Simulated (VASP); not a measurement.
# TePd (a cell with a defect) in VASP: notebook, part 3 of 3

VASP 6.6.1.

**5. Molecular dynamics, PBE**

File INCAR:

```
ALGO = Fast ; ANDERSEN_PROB = 0.0
EDIFF = 1E-5 ; ENCUT = 520
GGA = PE ; IBRION = 0
ISIF = 2 ; ISMEAR = -1
ISYM = 0 ; LASPH = T
LCHARG = F ; LREAL = F
LWAVE = F ; MDALGO = 1
NELM = 100 ; NELMIN = 4
NSW = 30 ; POTIM = 1.0
PREC = Accurate ; RANDOM_SEED = 496031 0 0
SIGMA = 0.1 ; TEBEG = 2000.0
TEEND = 2000.0
```

File KPOINTS:

```
k-points
0
Gamma
  2 4 3
```

File POSCAR:

```
TePd
1.0
    6.4362460000      3.5849820000      0.1769210000
   -2.1163360000      3.5346140000      0.0197830000
    0.1073280000      0.0931710000      5.6432670000
Te Pd
4 4
Direct
    0.9697140000      0.0566190000      0.0258800000
    0.2159050000      0.4833680000      0.2819010000
    0.6433930000      0.9842300000      0.2472570000
    0.7850970000      0.4931350000      0.7339640000
    0.5076300000      0.5123050000      0.9447610000
    0.0708060000      0.9716780000      0.4346790000
    0.4899810000      0.4896850000      0.5042090000
    0.3220920000      0.9939060000      0.7572740000
```

Potentials or basis: VASP PAW PBE potentials, release 64 (Te, Pd).

Run with:

```console
$ cat potpaw_PBE.64/Te/POTCAR potpaw_PBE.64/Pd/POTCAR > POTCAR
$ mpirun -np 1 vasp_std > vasp.out
```

OUTCAR:

```text
EDIFF = 1E-5
   ENCUT = 520
   GGA = PE
   IBRION = 0
   ISIF = 2
   ISMEAR = -1
   ISYM = 0
   LASPH = T
   LREAL = F
   NELM = 100
   NELMIN = 4
   NSW = 30
   POTIM = 1.0
   PREC = Accurate
   TEBEG = 2000.0

 ion  position               nearest neighbor table
   1  0.970  0.057  0.026-   6 2.48   3 2.66   4 2.85   2 2.93   8 2.96   4 3.17   2 3.38   6 3.41

   2  0.216  0.483  0.282-   7 2.43   6 2.45   6 2.46   5 2.80   1 2.93   1 3.38   8 3.48   8 3.53

   3  0.643  0.984  0.247-   1 2.66   7 2.68   7 2.79   5 2.79   5 2.98   6 3.37   4 3.61   4 3.64
                             4 3.65   4 3.68
   4  0.785  0.493  0.734-   5 2.32   7 2.59   1 2.85   1 3.17   6 3.24   6 3.45   3 3.61   3 3.64
                             3 3.65   3 3.68
   5  0.508  0.512  0.945-   4 2.32   7 2.50   8 2.68   8 2.75   3 2.79   2 2.80   3 2.98   7 3.15

   6  0.071  0.972  0.435-   2 2.45   2 2.46   1 2.48   8 2.66   4 3.24   3 3.37   1 3.41   4 3.45

   7  0.490  0.490  0.504-   2 2.43   5 2.50   4 2.59   3 2.68   8 2.71   3 2.79   8 2.82   5 3.15

   8  0.322  0.994  0.757-   6 2.66   5 2.68   7 2.71   5 2.75   7 2.82   1 2.96   2 3.48   2 3.53

IMPORTANT INFORMATION: All symmetrisations will be switched off!
NOSYMM: (Re-)initialisation of all symmetry stuff for point group C_1.

----------------------------------------------------------------------------------------

                                     Primitive cell

[... 151 lines left out ...]
  in kB      193.8876385    150.7014804    175.3267812     38.4036073      1.0215355     19.3109233
  external PRESSURE =     173.3053001 kB  Pullay stress =       0.0000000 kB
[... 133 lines left out ...]
  ENERGY OF THE ELECTRON-ION-THERMOSTAT SYSTEM (eV)
  ---------------------------------------------------
% ion-electron   TOTEN  =       -31.584927  see above
  kinetic energy EKIN   =         1.854970
  kin. lattice  EKIN_LAT=         0.000000  (temperature 2050.09 K)
  nose potential ES     =         0.000000
  nose kinetic   EPS    =         0.000000
  ---------------------------------------------------
  total energy   ETOTAL =       -29.729957 eV

[... ionic steps 4 to 27 ...]

--------------------------------------- Ionic step       28  -------------------------------------------

 number of electron      63.9999996 magnetization

------------------------ aborting loop because EDIFF is reached ----------------------------------------
[... 99 lines left out ...]
--------------------------------------- Ionic step       30  -------------------------------------------

 number of electron      63.9999999 magnetization

 Free energy of the ion-electron system (eV)
  ---------------------------------------------------
  ext. energy  EPLUGINS =         0.00000000
  ---------------------------------------------------
  free energy    TOTEN  =       -32.58428906 eV

  energy without entropy =      -32.43242993  energy(sigma->0) =      -32.50835949

 E-fermi :   9.0477     XC(G=0): -11.0317

 val. band max:        8.9718141285   @ k =   0.5000   0.5000  -0.0000
 cond. band min:       9.0749090497   @ k =  -0.0000   0.5000   0.3333
 fundamental gap:      0.1030949212
 Fermi energy:         9.0477340793

 k-point     1 :       0.0000    0.0000    0.0000
  band No.  band energies     occupation
      1      -5.3974      2.00000
      2      -3.2974      2.00000
      3      -2.8409      2.00000
      4      -2.0115      2.00000
      5       2.4979      2.00000
      6       3.0267      2.00000
[... 604 lines left out ...]
  ENERGY OF THE ELECTRON-ION-THERMOSTAT SYSTEM (eV)
  ---------------------------------------------------
% ion-electron   TOTEN  =       -32.584289  see above
  kinetic energy EKIN   =         2.855247
  kin. lattice  EKIN_LAT=         0.000000  (temperature 3155.58 K)
  nose potential ES     =         0.000000
  nose kinetic   EPS    =         0.000000
  ---------------------------------------------------
  total energy   ETOTAL =       -29.729042 eV
```

OSZICAR:

```text
N       E                     dE             d eps       ncg     rms          rms(c)
DAV:   1     0.379063050721E+03    0.37906E+03   -0.28649E+04  1064   0.150E+03
DAV:   2    -0.108727324143E+02   -0.38994E+03   -0.37272E+03  1164   0.296E+02
DAV:   3    -0.320263495627E+02   -0.21154E+02   -0.20301E+02  1274   0.637E+01
[... 184 lines left out ...]
DAV:   1    -0.325842909958E+02   -0.33545E-01   -0.19754E-03   664   0.826E-01    0.254E-03
RMM:   2    -0.325842888883E+02    0.21074E-05   -0.16020E-05   576   0.227E-02    0.301E-03
RMM:   3    -0.325842890190E+02   -0.13066E-06   -0.21906E-06   524   0.779E-03    0.174E-03
RMM:   4    -0.325842890607E+02   -0.41665E-07   -0.35822E-07   205   0.379E-03
     30 T=  3156. E= -.29729042E+02 F= -.32584289E+02 E0= -.32508359E+02  EK= 0.28552E+01 SP= 0.00E+00 SK= 0.00E+00
```

Wall time 8.2 min (1 thread of AMD EPYC 9R45 (Zen 5), shared host); peak memory 0.36 GiB.

Step by step:
| step | potential energy change (eV) | largest force (eV/Å) | pressure (GPa) | volume (Å³) | temperature (K) |
| --- | --- | --- | --- | --- | --- |
| 1 | 0.0000 | 5.2857 | 17.33 | 171.09 | 2008 |
| 2 | -0.0179 | 5.3161 | 17.25 | 171.09 | 2028 |
| 3 | -0.0378 | 5.3251 | 17.13 | 171.09 | 2050 |
| 4 | -0.0597 | 5.3317 | 17.04 | 171.09 | 2074 |
| 5 | -0.0837 | 5.3222 | 16.93 | 171.09 | 2101 |
| 6 | -0.1097 | 5.2894 | 16.82 | 171.09 | 2130 |
| 7 | -0.1378 | 5.2415 | 16.69 | 171.09 | 2161 |
| 8 | -0.1679 | 5.1815 | 16.56 | 171.09 | 2194 |
| 9 | -0.1999 | 5.1065 | 16.42 | 171.09 | 2230 |
| 10 | -0.2338 | 5.0176 | 16.27 | 171.09 | 2267 |
| 11 | -0.2694 | 4.9154 | 16.11 | 171.09 | 2306 |
| 12 | -0.3066 | 4.8005 | 15.95 | 171.09 | 2348 |
| 13 | -0.3453 | 4.6751 | 15.79 | 171.09 | 2390 |
| 14 | -0.3852 | 4.5389 | 15.62 | 171.09 | 2434 |
| 15 | -0.4262 | 4.3935 | 15.44 | 171.09 | 2480 |
| 16 | -0.4680 | 4.2389 | 15.26 | 171.09 | 2526 |
| 17 | -0.5106 | 4.0775 | 15.08 | 171.09 | 2573 |
| 18 | -0.5537 | 3.9085 | 14.90 | 171.09 | 2621 |
| 19 | -0.5971 | 3.7346 | 14.72 | 171.09 | 2669 |
| 20 | -0.6406 | 3.5553 | 14.54 | 171.09 | 2717 |
| 21 | -0.6840 | 3.3728 | 14.36 | 171.09 | 2765 |
| 22 | -0.7271 | 3.1864 | 14.18 | 171.09 | 2812 |
| 23 | -0.7697 | 3.0084 | 14.01 | 171.09 | 2860 |
| 24 | -0.8116 | 2.9962 | 13.84 | 171.09 | 2906 |
| 25 | -0.8526 | 2.9789 | 13.68 | 171.09 | 2951 |
| 26 | -0.8925 | 2.9568 | 13.53 | 171.09 | 2996 |
| 27 | -0.9311 | 2.9304 | 13.38 | 171.09 | 3038 |
| 28 | -0.9682 | 2.9004 | 13.24 | 171.09 | 3079 |
| 29 | -1.0037 | 2.8669 | 13.11 | 171.09 | 3118 |
| 30 | -1.0372 | 2.8304 | 13.00 | 171.09 | 3156 |

Caveat: the k mesh is coarse (spacing up to 0.43 Å⁻¹), so the values aren't converged. The run has no spin-orbit coupling, so splittings on Te are missing.
